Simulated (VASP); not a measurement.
# Sr3Sn4O11 (SrSnO3 (001), SnO2 faces, 3 units) in VASP: single point with r2SCAN

Aim: the single point of Sr3Sn4O11 (SrSnO3 (001), SnO2 faces, 3 units) with r2SCAN.

Program: VASP 6.6.1. These are calculated values, not measurements. Logs are shortened: lines on timing, memory, paths and dates and some standing lists are left out, and cuts for length are marked.

## (1) The cell of the first run

The cell holds a slab with vacuum, 18 atoms: a = 4.030 Å, b = 4.030 Å, c = 30.090 Å, α = 90.00°, β = 90.00°, γ = 90.00°.

## (2) Single point, r2SCAN

Input file POSCAR:

```
Sr3Sn4O11
1.0
    4.0300000000      0.0000000000      0.0000000000
    0.0000000000      4.0300000000      0.0000000000
    0.0000000000      0.0000000000     30.0900000000
Sn O Sr
4 11 3
Direct
    0.5000000000      0.5000000000      0.2980297382
    0.5000000000      0.5000000000      0.4323705067
    0.5000000000      0.5000000000      0.5676294934
    0.5000000000      0.5000000000      0.7019702623
    0.0000000000      0.5000000000      0.2983492266
    0.5000000000      0.0000000000      0.2983492266
    0.5000000000      0.5000000000      0.3644932625
    0.0000000000      0.5000000000      0.4321551127
    0.5000000000      0.0000000000      0.4321551127
    0.5000000000      0.5000000000      0.5000000002
    0.0000000000      0.5000000000      0.5678448877
    0.5000000000      0.0000000000      0.5678448877
    0.5000000000      0.5000000000      0.6355067380
    0.0000000000      0.5000000000      0.7016507732
    0.5000000000      0.0000000000      0.7016507732
    0.0000000000      0.0000000000      0.3627899555
    0.0000000000      0.0000000000      0.4999999993
    0.0000000000      0.0000000000      0.6372100433
```

Input file INCAR.step1:

```
PREC = Accurate ; ENCUT = 580
ISMEAR = 0 ; SIGMA = 0.01
LREAL = False ; LASPH = True
NELM = 120 ; LDIPOL = True
IDIPOL = 3 ; DIPOL = 0.5 0.5 0.500
NBANDS = 91 ; GGA = PE
ALGO = Normal ; EDIFF = 1E-5
LWAVE = True ; LCHARG = False
GGA_COMPAT = False ; NELMDL = -8
```

Input file INCAR.step2:

```
PREC = Accurate ; ENCUT = 580
EDIFF = 1E-6 ; ISMEAR = 0
SIGMA = 0.01 ; LREAL = False
LASPH = True ; NELM = 120
ALGO = Normal ; ISIF = 2
LWAVE = False ; LCHARG = True
LDIPOL = True ; IDIPOL = 3
DIPOL = 0.5 0.5 0.500 ; METAGGA = R2SCAN
LMIXTAU = True ; LELF = True
LVHAR = True ; LVACPOTAV = True
NBANDS = 91 ; ISTART = 1
GGA_COMPAT = False
```

Input file KPOINTS:

```
regular mesh
0
Gamma
  6 6 1
```

Potentials or basis: VASP PAW PBE potentials, release 64 (Sn_d, O, Sr_sv).

Launch:

```sh
$ cat potpaw_PBE.64/Sn_d/POTCAR potpaw_PBE.64/O/POTCAR potpaw_PBE.64/Sr_sv/POTCAR > POTCAR
$ cp INCAR.step1 INCAR
$ mpirun -np 1 vasp_std > vasp.out
$ cp INCAR.step2 INCAR
$ mpirun -np 1 vasp_std > vasp.out
```

OUTCAR:

```text
PREC = Accurate
   ENCUT = 580
   EDIFF = 1E-6
   ISMEAR = 0
   LREAL = False
   LASPH = True
   NELM = 120
   ISIF = 2
   METAGGA = R2SCAN
   ISTART = 1

 ion  position               nearest neighbor table
   1  0.500  0.500  0.298-   7 2.00   6 2.02   5 2.02   6 2.02   5 2.02  16 3.45  16 3.45  16 3.45
                            16 3.45
   2  0.500  0.500  0.432-   8 2.02   9 2.02   9 2.02   8 2.02  10 2.03   7 2.04  17 3.50  17 3.50
                            17 3.50  17 3.50  16 3.54  16 3.54  16 3.54  16 3.54
   3  0.500  0.500  0.568-  11 2.02  12 2.02  12 2.02  11 2.02  10 2.03  13 2.04  17 3.50  17 3.50
                            17 3.50  17 3.50  18 3.54  18 3.54  18 3.54  18 3.54
   4  0.500  0.500  0.702-  13 2.00  14 2.02  15 2.02  15 2.02  14 2.02  18 3.45  18 3.45  18 3.45
                            18 3.45
   5  0.000  0.500  0.298-   1 2.02   1 2.02  16 2.80  16 2.80
   6  0.500  0.000  0.298-   1 2.02   1 2.02  16 2.80  16 2.80
   7  0.500  0.500  0.364-   1 2.00   2 2.04  16 2.85  16 2.85  16 2.85  16 2.85
   8  0.000  0.500  0.432-   2 2.02   2 2.02  17 2.87  17 2.87  16 2.90  16 2.90
   9  0.500  0.000  0.432-   2 2.02   2 2.02  17 2.87  17 2.87  16 2.90  16 2.90
  10  0.500  0.500  0.500-   3 2.03   2 2.03  17 2.85  17 2.85  17 2.85  17 2.85
  11  0.000  0.500  0.568-   3 2.02   3 2.02  17 2.87  17 2.87  18 2.90  18 2.90
  12  0.500  0.000  0.568-   3 2.02   3 2.02  17 2.87  17 2.87  18 2.90  18 2.90
  13  0.500  0.500  0.636-   4 2.00   3 2.04  18 2.85  18 2.85  18 2.85  18 2.85
  14  0.000  0.500  0.702-   4 2.02   4 2.02  18 2.80  18 2.80
  15  0.500  0.000  0.702-   4 2.02   4 2.02  18 2.80  18 2.80
  16  0.000  0.000  0.363-   5 2.80   6 2.80   5 2.80   6 2.80   7 2.85   7 2.85   7 2.85   7 2.85
                             8 2.90   9 2.90   9 2.90   8 2.90   1 3.45   1 3.45   1 3.45   1 3.45
  17  0.000  0.000  0.500-  10 2.85  10 2.85  10 2.85  10 2.85   9 2.87   9 2.87   8 2.87   8 2.87
                            11 2.87  12 2.87  12 2.87  11 2.87   2 3.50   2 3.50   2 3.50   2 3.50
  18  0.000  0.000  0.637-  14 2.80  15 2.80  14 2.80  15 2.80  13 2.85  13 2.85  13 2.85  13 2.85
                            12 2.90  11 2.90  12 2.90  11 2.90   4 3.45   4 3.45   4 3.45   4 3.45

  LATTYP: Found a simple tetragonal cell.
 ALAT       =     4.0300000000
 C/A-ratio  =     7.4665012407

  Lattice vectors:

 A1 = (   4.0300000000,   0.0000000000,   0.0000000000)
 A2 = (   0.0000000000,   4.0300000000,   0.0000000000)
 A3 = (   0.0000000000,   0.0000000000,  30.0900000000)

Analysis of symmetry for initial positions (statically):
=====================================================================
 Subroutine PRICEL returns:
 Original cell was already a primitive cell.

 Routine SETGRP: Setting up the symmetry group for a
 simple tetragonal supercell.

 Subroutine GETGRP returns: Found 16 space group operations
 (whereof 16 operations were pure point group operations)
 out of a pool of 16 trial point group operations.

The static configuration has the point symmetry D_4h.

Analysis of symmetry for dynamics (positions and initial velocities):
=====================================================================
 Subroutine PRICEL returns:
 Original cell was already a primitive cell.

 Routine SETGRP: Setting up the symmetry group for a
 simple tetragonal supercell.

 Subroutine GETGRP returns: Found 16 space group operations
 (whereof 16 operations were pure point group operations)
 out of a pool of 16 trial point group operations.

The dynamic configuration has the point symmetry D_4h.

 Subroutine INISYM returns: Found 16 space group operations
 (whereof 16 operations are pure point group operations),
 and found     1 'primitive' translations

----------------------------------------------------------------------------------------

                                     Primitive cell

  volume of cell :     488.6887

  direct lattice vectors                    reciprocal lattice vectors
     4.030000000  0.000000000  0.000000000     0.248138958  0.000000000  0.000000000
     0.000000000  4.030000000  0.000000000     0.000000000  0.248138958  0.000000000
     0.000000000  0.000000000 30.090000000     0.000000000  0.000000000  0.033233632

  length of vectors
     4.030000000  4.030000000 30.090000000     0.248138958  0.248138958  0.033233632

  position of ions in fractional coordinates (direct lattice)
     0.500000000  0.500000000  0.298029738
     0.500000000  0.500000000  0.432370507
     0.500000000  0.500000000  0.567629493
     0.500000000  0.500000000  0.701970262
     0.000000000  0.500000000  0.298349227
     0.500000000  0.000000000  0.298349227
[... 10 lines left out ...]
     0.000000000  0.000000000  0.499999999
     0.000000000  0.000000000  0.637210043

  ion indices of the primitive-cell ions
   primitive index   ion index
                 1           1
                 2           2
                 3           3
                 4           4
                 5           5
                 6           6
[... 10 lines left out ...]
                17          17
                18          18

----------------------------------------------------------------------------------------

 KPOINTS: regular mesh

Automatic generation of k-mesh.
 Grid dimensions read from file:
 generate k-points for:    6    6    1

 Generating k-lattice:

  Cartesian coordinates                     Fractional coordinates (reciprocal lattice)
     0.041356493  0.000000000  0.000000000     0.166666667  0.000000000  0.000000000
     0.000000000  0.041356493  0.000000000     0.000000000  0.166666667  0.000000000
     0.000000000  0.000000000  0.033233632     0.000000000  0.000000000  1.000000000

  Length of vectors
     0.041356493  0.041356493  0.033233632

  Shift w.r.t. Gamma in fractional coordinates (k-lattice)
     0.000000000  0.000000000  0.000000000

 Subroutine IBZKPT returns following result:
 ===========================================

 Found     10 irreducible k-points:

 Following reciprocal coordinates:
            Coordinates               Weight
  0.000000  0.000000  0.000000      1.000000
  0.166667  0.000000  0.000000      4.000000
  0.333333  0.000000  0.000000      4.000000
  0.500000  0.000000  0.000000      2.000000
  0.166667  0.166667  0.000000      4.000000
  0.333333  0.166667  0.000000      8.000000
  0.500000  0.166667  0.000000      4.000000
  0.333333  0.333333  0.000000      4.000000
  0.500000  0.333333  0.000000      4.000000
  0.500000  0.500000  0.000000      1.000000
   k-points           NKPTS =     10   k-points in BZ     NKDIM =     10   number of bands    NBANDS=     91
   number of dos      NEDOS =    301   number of ions     NIONS =     18
   total plane-waves  NPLWV = 245760
   dimension x,y,z NGX =    32 NGY =   32 NGZ =  240
   dimension x,y,z NGXF=    64 NGYF=   64 NGZF=  480
   ions per type =               4  11   3
   NGX,Y,Z   is equivalent  to a cutoff of  13.20, 13.20, 13.26 a.u.
   NGXF,Y,Z  is equivalent  to a cutoff of  26.40, 26.40, 26.52 a.u.
 SYSTEM =  unknown system
   PREC   = accura    normal or accurate (medium, high low for compatibility)
   ISTART =      1    job   : 0-new  1-cont  2-samecut
   ICHARG =      0    charge: 1-file 2-atom 10-const
   ISPIN  =      1    spin polarized calculation?
   LNONCOLLINEAR =      F non collinear calculations
   LSORBIT =      F    spin-orbit coupling
   LASPH  =      T    aspherical Exc in radial PAW
   ENCUT  =  580.0 eV  42.63 Ry    6.53 a.u.   7.91  7.91 59.09*2*pi/ulx,y,z
   NELM   =    120;   NELMIN=  2; NELMDL=  0     # of ELM steps
   EDIFF  = 0.1E-05   stopping-criterion for ELM
   LREAL  =      F    real-space projection
   EDIFFG = 0.1E-04   stopping-criterion for IOM
   NSW    =      0    number of steps for IOM
   IBRION =     -1    ionic relax: 0-MD 1-quasi-New 2-CG
   NFREE  =      0    steps in history (QN), initial steepest desc. (CG)
   ISIF   =      2    stress and relaxation
   ISYM   =      2    0-nonsym 1-usesym 2-fastsym
   POTIM  = 0.5000    time-step for ionic-motion
   TEBEG  =    0.0;   TEEND  =   0.0 temperature during run
   PSTRESS=    0.0 pullay stress
   NELECT =     152.0000    total number of electrons
   NUPDOWN=      -1.0000    fix difference up-down
   EMIN   =  10.00;   EMAX   =-10.00  energy-range for DOS
   EFERMI =   0.00;   METHOD = LEGACY
   ISMEAR =     0;   SIGMA  =   0.01  broadening in eV -4-tet -1-fermi 0-gaus
   EFERMI_NEDOS =   21; number of points for ismear=-14 and -15
   IALGO  =     38    algorithm
   IMIX   =      4    mixing-type and parameters
     AMIX     =   0.40;   BMIX     =  1.00
     AMIX_MAG =   1.60;   BMIX_MAG =  1.00
  volume/ion in A,a.u.               =      27.15       183.21
  Fermi-wavevector in a.u.,A,eV,Ry     =   1.109205  2.096094 16.739743  1.230336
  Thomas-Fermi vector in A             =   2.245742
   LORBIT       =      0    0 simple, 1 ext, 2 COOP (PROOUT), +10 PAW based schemes
   METAGGA = R2SCAN    functional components
   LHFCALC =     F    Hartree Fock is set to
   AEXX    =    0.0000 exact exchange contribution
   IVDW    =     0    specifies the selected vdW correction
   LEPSILON=     F    determine dielectric tensor
   LRPA    =     F    only Hartree local field effects (RPA)
 non-spin polarized calculation
 Gauss-broadening in eV      SIGMA  =   0.01
  energy-cutoff  :      580.00
  volume of cell :      488.69
 maximum number of plane-waves:     15559
 NGX is ok and might be reduce to    32
   NGX = 15   NGY = 15   NGZ =119

 number of electron     152.0000052 magnetization

 dipolmoment           0.000000      0.000000      0.000000 electrons x Angstroem

 Free energy of the ion-electron system (eV)
  ---------------------------------------------------
  ext. energy  EPLUGINS =         0.00000000
  ---------------------------------------------------
  free energy    TOTEN  =      -249.46666602 eV

  energy without entropy =     -249.46666602  energy(sigma->0) =     -249.46666602

 E-fermi :  -0.4834     XC(G=0):  -6.0029

 val. band max:       -0.5735296810   @ k =   0.5000   0.5000   0.0000
 cond. band min:       0.4219266720   @ k =   0.0000   0.0000   0.0000
 fundamental gap:      0.9954563530
 Fermi energy:        -0.4834470402

 k-point     1 :       0.0000    0.0000    0.0000
  band No.  band energies     occupation
      1     -34.8169      2.00000
      2     -34.7512      2.00000
      3     -34.7510      2.00000
      4     -22.4988      2.00000
      5     -22.4988      2.00000
      6     -22.3525      2.00000
[... 80 lines left out ...]
     87       6.1051      0.00000
     88       6.2357      0.00000

 k-point     2 :       0.1667    0.0000    0.0000
  band No.  band energies     occupation
      1     -34.8136      2.00000
      2     -34.7477      2.00000
      3     -34.7475      2.00000
      4     -22.4463      2.00000
      5     -22.4460      2.00000
      6     -22.2964      2.00000
[... 717 lines left out ...]
     87       7.6470      0.00000
     88       7.7543      0.00000

 k-point    10 :       0.5000    0.5000    0.0000
  band No.  band energies     occupation
      1     -34.7913      2.00000
      2     -34.7248      2.00000
      3     -34.7247      2.00000
      4     -22.0890      2.00000
      5     -22.0724      2.00000
      6     -21.7219      2.00000
[... 80 lines left out ...]
     87       7.3251      0.00000
     88       7.9871      0.00000
 [bands above 88 left out]

------------------------ aborting loop because EDIFF is reached ----------------------------------------

  FORCE on cell =-STRESS in cart. coord.  units (eV):
  Direction    XX          YY          ZZ          XY          YZ          ZX
  --------------------------------------------------------------------------------------
  -------------------------------------------------------------------------------------
  Total        0.1409393      0.1409393      0.9195921      0.0000000      0.0000000     -0.0000000
  in kB        0.4620728      0.4620728      3.0149044      0.0000000      0.0000000     -0.0000000
  external PRESSURE =       1.3130167 kB  Pullay stress =       0.0000000 kB

 VOLUME and BASIS-vectors are now :
 -----------------------------------------------------------------------------
  energy-cutoff  :      580.00
  volume of cell :      488.69
      direct lattice vectors                 reciprocal lattice vectors
     4.030000000  0.000000000  0.000000000     0.248138958  0.000000000  0.000000000
     0.000000000  4.030000000  0.000000000     0.000000000  0.248138958  0.000000000
     0.000000000  0.000000000 30.090000000     0.000000000  0.000000000  0.033233632

 POSITION                                       TOTAL-FORCE (eV/Angst)
 -----------------------------------------------------------------------------------
      2.01500      2.01500      8.96771        -0.000000      0.000000     -0.087847
      2.01500      2.01500     13.01003        -0.000000      0.000000     -0.006400
      2.01500      2.01500     17.07997        -0.000000     -0.000000      0.006400
      2.01500      2.01500     21.12229         0.000000     -0.000000      0.087847
      0.00000      2.01500      8.97733        -0.000000      0.000000     -0.030249
      2.01500      0.00000      8.97733        -0.000000     -0.000000     -0.030249
[... 10 lines left out ...]
      0.00000      0.00000     15.04500        -0.000000      0.000000      0.000000
      0.00000      0.00000     19.17365        -0.000000     -0.000000     -0.021903
 -----------------------------------------------------------------------------------
    total drift:                                0.000000     -0.000000      0.000016

  FREE ENERGIE OF THE ION-ELECTRON SYSTEM (eV)
  ---------------------------------------------------
  free  energy   TOTEN  =      -249.4666660176 eV

  energy  without entropy=     -249.4666660176  energy(sigma->0) =     -249.46666602

 vacuum level on the upper side and lower side of the slab         4.783         4.783
```

It took 49 min on 1 thread of AMD EPYC 9R45 (Zen 5), shared host; peak memory 0.82 GiB.

Results:

| Property | Result |
| --- | --- |
| Free energy | -249.4667 eV |
| Largest force | 0.088 eV/Å |
| Band gap on the k mesh | 1.00 eV, indirect (least direct gap 1.96 eV) |

Forces on the atoms (eV/Å):
```
Sn   0.000  0.000 -0.088
Sn   0.000  0.000 -0.006
Sn   0.000  0.000  0.006
Sn   0.000  0.000  0.088
O    0.000  0.000 -0.030
O    0.000  0.000 -0.030
O    0.000  0.000  0.023
O    0.000  0.000 -0.003
O    0.000  0.000 -0.003
O    0.000  0.000  0.000
O    0.000  0.000  0.003
O    0.000  0.000  0.003
O    0.000  0.000 -0.023
O    0.000  0.000  0.030
O    0.000  0.000  0.030
Sr   0.000  0.000  0.022
Sr   0.000  0.000  0.000
Sr   0.000  0.000 -0.022
```

Caveat: the PAW data sets were made with another functional, which shifts forces and pressure a little; spin-orbit coupling is left out, which moves the levels of the heavy elements.
